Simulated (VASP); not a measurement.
# Li(100), as cut: electronic structure

Aim: model Li(100) by a slab and find how far its highest filled level lies below the vacuum.

Main program and level: VASP 6.6.1; r2SCAN; plane waves and PAW (Li).

This is a report of a sequence of runs, with most program output left out.

### Step 1. Starting point

The cell holds 7 atoms: 7 Li. Cell: a = 3.490 Å, b = 3.490 Å, c = 28.470 Å, α = 90.0°, β = 90.0°, γ = 90.0°. Vacuum lies along c.

Coordinates:

```xyz
7
Lattice="3.4900 0.0000 0.0000 0.0000 3.4900 0.0000 0.0000 0.0000 28.4700" Properties=species:S:1:pos:R:3
Li    0.0000    0.0000    9.0000
Li    1.7450    1.7450   10.7450
Li    0.0000    0.0000   12.4900
Li    1.7450    1.7450   14.2350
Li    0.0000    0.0000   15.9800
Li    1.7450    1.7450   17.7250
Li    0.0000    0.0000   19.4700
```

### Step 2. Potential and states of the slab

A static run writes the electrostatic potential without exchange and correlation (LVHAR), which is flat in the vacuum and gives the level to count from. The dipole correction cancels the field that unlike faces would set up across the vacuum.

INCAR reads:

```
SYSTEM = Li
PREC = Normal
ENCUT = 300
EDIFF = 1E-06
NELM = 120
ISMEAR = -1
SIGMA = 0.1
LREAL = .FALSE.
ALGO = Normal
METAGGA = R2SCAN
LASPH = .TRUE.
NBANDS = 21
LORBIT = 11
LWAVE = .FALSE.
LCHARG = .TRUE.
IDIPOL = 3
LDIPOL = .TRUE.
DIPOL = 0.5 0.5 0.5
LVHAR = .TRUE.
LVACPOTAV = .TRUE.
LELF = .TRUE.
NEDOS = 1500
```

POSCAR reads:

```
Li
1.0
    3.4900000000      0.0000000000      0.0000000000
    0.0000000000      3.4900000000      0.0000000000
    0.0000000000      0.0000000000     28.4700000000
Li
7
Direct
    0.0000000000      0.0000000000      0.3161222339
    0.5000000000      0.5000000000      0.3774148226
    0.0000000000      0.0000000000      0.4387074113
    0.5000000000      0.5000000000      0.5000000000
    0.0000000000      0.0000000000      0.5612925887
    0.5000000000      0.5000000000      0.6225851774
    0.0000000000      0.0000000000      0.6838777661
```

KPOINTS reads:

```
Automatic mesh
0
Gamma
12 12 1
0 0 0
```

KPOINTS_OPT reads:

```
Line mode
14
Line-mode
Reciprocal
  0.50000000   0.50000000   0.00000000 M
  0.00000000   0.00000000   0.00000000 GAMMA

  0.00000000   0.00000000   0.00000000 GAMMA
  0.00000000   0.50000000   0.00000000 X

  0.00000000   0.50000000   0.00000000 X
  0.50000000   0.50000000   0.00000000 M
```

The projector-augmented-wave data sets are Li (PBE family, release 64).

The run is started by

```console
mpirun -np 2 vasp_std
```

The job ended after 2.7 min (2 MPI ranks of Intel Xeon Platinum 8375C at 2.90GHz (Ice Lake), shared host; peak memory 0.39 GiB; 5.3 min of CPU time).

This run has no spin polarisation. Its electron count is odd, so without a moment it is a metal by construction. The PAW data sets were made with PBE, which is usual practice but a small mismatch for other functionals.

Numbers from this step:

| Quantity | Value |
| --- | --- |
| electronic steps | 21 |
| electrons | 7 |
| free energy (TOTEN) | -15.71 eV |
| energy at zero smearing | -15.66 eV |
| Fermi energy | -1.488 eV |
| metallic | yes |
| DOS at the Fermi level | 3.495 states/eV/cell |
| dipole moment | 0, 0, 0 e·Å |
| vacuum levels | 1.542, 1.542 eV |
| work functions of the upper and lower face | 3.030, 3.030 eV |

The electronic bands at the labelled points (eV, zero at the Fermi level; # counts the bands kept):

```tsv
point	#1	#2	#3	#4	#5	#6	#7	#8
M	0.49	0.49	1.05	1.05	2.03	2.03	3.26	3.31
0.46 of the way	-2.22	-1.76	-0.97	0.07	1.19	1.87	2.26	2.43
Γ	-3.71	-3.25	-2.47	-1.43	-0.31	0.82	2.04	3.08
0.46 of the way	-3.16	-2.70	-1.92	-0.89	0.22	1.29	2.23	2.84
X	-1.13	-1.09	-0.75	-0.64	-0.13	0.01	0.36	2.52
0.46 of the way	-0.62	-0.59	-0.21	-0.11	0.48	0.61	1.06	2.87
M	0.49	0.49	1.05	1.05	2.03	2.03	3.26	3.31
```

The density of states has structure finer than the step of the table below, so its rows give means over 0.25 eV, whole bins alone (the curve runs from -4.69 to 7.93 eV). Peaks (eV: height): total 0.348: 4.05, 2.797: 4.93, 4.622: 5.87, 5.438: 6.76, 6.494: 8.04, 7.407: 6.55; Li s -1.908: 0.265, -1.284: 0.264, 2.701: 0.257, 4.334: 0.316, 5.438: 0.274, 6.878: 0.405; Li p 0.396: 0.608, 2.845: 0.581, 5.438: 0.722, 6.638: 0.985, 7.455: 0.794.

Means over bins of 0.048 eV. Table of density of states by energy, zero at the Fermi level; means over each step; values in states/eV/cell:

```tsv
energy (eV)	total	Li s	Li p
-4.50	1.3e-4	1.2e-5	0
-4.25	0.00381	6.5e-4	0
-4.00	0.0394	0.00732	1.4e-4
-3.75	0.255	0.0471	0.00253
-3.50	0.590	0.106	0.00894
-3.25	0.898	0.155	0.0202
-3.00	1.19	0.197	0.0356
-2.75	1.21	0.190	0.0470
-2.50	1.56	0.232	0.0730
-2.25	1.67	0.236	0.0893
-2.00	1.90	0.252	0.120
-1.75	1.87	0.236	0.133
-1.50	2.03	0.234	0.162
-1.25	2.42	0.261	0.206
-1.00	2.43	0.243	0.229
-0.75	2.67	0.241	0.280
-0.50	2.55	0.206	0.289
-0.25	2.98	0.209	0.362
0.00	3.48	0.208	0.453
0.25	3.81	0.175	0.551
0.50	3.81	0.131	0.593
0.75	3.51	0.0944	0.567
1.00	3.65	0.0960	0.588
1.25	3.37	0.0662	0.562
1.50	2.16	0.0319	0.361
1.75	1.67	0.0179	0.296
2.00	1.77	0.0240	0.305
2.25	1.91	0.0524	0.281
2.50	2.86	0.167	0.299
2.75	4.66	0.246	0.522
3.00	4.06	0.164	0.487
3.25	3.30	0.118	0.365
3.50	3.35	0.147	0.389
3.75	4.27	0.246	0.448
4.00	4.80	0.240	0.466
4.25	5.60	0.286	0.573
4.50	5.73	0.281	0.521
4.75	5.28	0.179	0.499
5.00	4.53	0.152	0.509
5.25	5.78	0.230	0.612
5.50	6.60	0.260	0.705
5.75	5.38	0.175	0.589
6.00	4.02	0.131	0.450
6.25	5.81	0.231	0.622
6.50	7.84	0.345	0.909
6.75	7.48	0.389	0.950
7.00	6.18	0.370	0.738
7.25	5.82	0.302	0.632
7.50	6.05	0.253	0.754
7.75	4.01	0.132	0.571
```

The planar average of the electrostatic potential oscillates, so the rows of the table below give means over windows of 1.7 Å about each position, cut where the curve ends. Its maxima inside the range that stand out by 2 % of the span (Å: eV): 9.9: 0.539, 11.6: 0.596, 13.3: 0.620, 15.1: 0.620, 16.8: 0.596, 18.5: 0.539. Its minima: 9.0: -1.72, 10.7: -1.33, 12.5: -1.32, 14.2: -1.35, 15.9: -1.32, 17.7: -1.33, 19.4: -1.72.

Zero at the Fermi level. The planar average of the electrostatic potential by height; means over each step:

```tsv
height (Å)	planar average of the electrostatic potential (eV)
0.85	3.03
2.55	3.03
4.25	3.03
5.95	2.97
7.65	1.88
9.35	-0.572
11.05	-0.340
12.75	-0.337
14.45	-0.342
16.15	-0.348
17.85	-0.364
19.55	-0.518
21.25	2.46
22.95	3.00
24.65	3.03
26.35	3.03
28.05	3.03
```

Density of states in the PAW spheres, an atom over height of the layer and energy from the Fermi level.

Ten even steps from '_' (0.000 states/eV) to '@' (0.110 states/eV), each cell a mean:
```
@@@@@@@@@@@@@@
##%%@@@@@@%%##
**##******##**
**************
++**********++
==++++++++++==
==++==++==++==
--==========--
::----------::
..----::----..
__....::....__
______________
______________
______________
______________
______________
______________
______________
______________
______________
______________
______________
```
Columns: height of the layer (Å) from 9 to 19.5; rows upwards: energy from the Fermi level (eV) from -7.9 to 0.5.

Force by atom:

```tsv
atom	x (eV/Å)	y (eV/Å)	z (eV/Å)	size
Li1	0.0000	0.0000	-0.0612	0.0612
Li2	0.0000	0.0000	0.0875	0.0875
Li3	0.0000	0.0000	-0.0176	0.0176
Li4	0.0000	0.0000	0.0000	0.0000
Li5	0.0000	0.0000	0.0176	0.0176
Li6	0.0000	0.0000	-0.0875	0.0875
Li7	0.0000	0.0000	0.0612	0.0612
```

Valence density in the ca plane at fractional y = 0.000, with atoms of Li within 0.2 Å of it. It is the smooth field of the valence electrons, not physical close to the nuclei.

Ten even steps from '0' (0.000 e/Å³) to '9' (0.055 e/Å³), each cell a mean:
```
23348999864445899985444689998433221100000000
34579999986567899987656899999754322100000000
46799999998889999999888999999976432100000000
57899999999999999999999999999987532100000000
57899999999999999999999999999987532100000000
56899999999999999999999999999986532100000000
45689999987778999998777899999865432100000000
23468999875456899986545789998643221100000000
23247999864445799975444689997423211100000000
```
Columns run along c (16.0 Å, from fractional 0.30 to 0.86 of the cell), rows up along a (3.5 Å). Atoms in or near the plane, at fractional coordinates: Li at (0.32, 0.00), Li at (0.44, 0.00), Li at (0.56, 0.00), Li at (0.68, 0.00).

Electrostatic potential energy in the ca plane at fractional y = 0.000, with atoms of Li within 0.2 Å of it. With pseudopotentials it is smooth inside the atoms' cores, unlike the true potential.

Ten even steps from '0' (-22 eV) to '9' (2 eV), each cell a mean:
```
30037999862015899985102689997300378999999999
65578999986457899987546899998755689999999999
88889999998889999999888999999888899999999999
99999999999999999999999999999999999999999999
99999999999999999999999999999999999999999999
98899999999999999999999999999988999999999999
77789999987778999998777899999877789999999999
52258999974136899986314799998522578999999999
20027999861004899984001689997200278999999999
```
Columns run along c (16.0 Å, from fractional 0.30 to 0.86 of the cell; values clipped at the 3rd and 97th percentile), rows up along a (3.5 Å). Atoms in or near the plane, at fractional coordinates: Li at (0.32, 0.00), Li at (0.44, 0.00), Li at (0.56, 0.00), Li at (0.68, 0.00).

ELF in the ca plane at fractional y = 0.000, with atoms of Li within 0.2 Å of it. It is the smooth field of the valence electrons, not physical close to the nuclei.

Values, 5 rows by 16 columns, each cell a mean:
```
0.05 0.36 0.64 0.25 0.07 0.54 0.51 0.06 0.28 0.64 0.33 0.05 0.15 0.09 0.02 0.00
0.60 0.69 0.65 0.55 0.50 0.63 0.63 0.50 0.56 0.65 0.69 0.59 0.44 0.16 0.03 0.00
0.75 0.75 0.65 0.63 0.64 0.65 0.65 0.64 0.63 0.65 0.75 0.75 0.54 0.19 0.03 0.00
0.41 0.61 0.65 0.46 0.35 0.61 0.60 0.34 0.48 0.65 0.60 0.41 0.36 0.14 0.02 0.00
0.01 0.28 0.63 0.20 0.03 0.51 0.48 0.02 0.23 0.64 0.25 0.01 0.10 0.08 0.02 0.00
```
Columns run along c (16.0 Å, from fractional 0.30 to 0.86 of the cell), rows up along a (3.5 Å). Atoms in or near the plane, at fractional coordinates: Li at (0.32, 0.00), Li at (0.44, 0.00), Li at (0.56, 0.00), Li at (0.68, 0.00).

The map of layer states is cut here 0.5 eV above the Fermi level, so it leaves out the states above that.

The vacuum level lies 3.03 eV above the Fermi level at the upper face; both faces agree, as the slab has next to no dipole.

The program found no field-free point at its default tolerance, but its printed level agrees with the flat part of the planar average.

On this mesh the fine structure of the density of states is sampling noise, and high empty states may be cut by the number of bands.

### Step 3. Putting the energies together

This step: slab, r2SCAN; plane waves and PAW (VASP 6.6.1).

This step runs nothing: it gathers the runs above.

### Step 4. Slab, bad settings

This step: r2SCAN, spin-polarised, total moment fixed; plane waves and PAW (Li) (VASP 6.6.1).

As a lesson, the run is repeated with a fault in its input.

INCAR reads:

```
SYSTEM = Li
PREC = Normal
ENCUT = 300
EDIFF = 1E-06
NELM = 66
ISMEAR = -1
SIGMA = 0.1
LREAL = .FALSE.
ALGO = Normal
METAGGA = R2SCAN
LASPH = .TRUE.
NBANDS = 10
LORBIT = 11
LWAVE = .FALSE.
LCHARG = .FALSE.
KPAR = 2
IDIPOL = 3
LDIPOL = .TRUE.
DIPOL = 0.5 0.5 0.5
LVHAR = .TRUE.
LVACPOTAV = .TRUE.
ISPIN = 2
NUPDOWN = 40
```

POSCAR is that of step 2.

KPOINTS is that of step 2.

The run is started by

```console
mpirun -np 2 vasp_std
```

Run time: 5.7 min. Hardware: 2 MPI ranks.

The run had not converged when it was stopped at its time limit. The fault in the input: moment fixed beyond the electrons at hand.

### Step 5. Results

```yaml
work_function_of_the_clean_slab: 3.03 eV
```

In words: The work function is 3.03 eV at both faces. No atom was relaxed. The cell in the plane was kept as given and was not relaxed here.

[Lines on the potential files, build, host, timing and source positions are cut from VASP's logs without a mark.]

[Logs are printed without paths, hosts, clocks, repeated set-up lines and the standing remarks that a program may print on its own settings, such as how far it seeks lower states.]

[Hosts, paths, dates, database ids (printed as entryN), source tags and the programs' standing remarks are cut or masked in the printed files.]

[Runs that stopped without an error message from VASP are left out.]

[In band tables of VASP the shares of atoms and orbitals are scaled to a sum of 1 inside the atoms' spheres.]
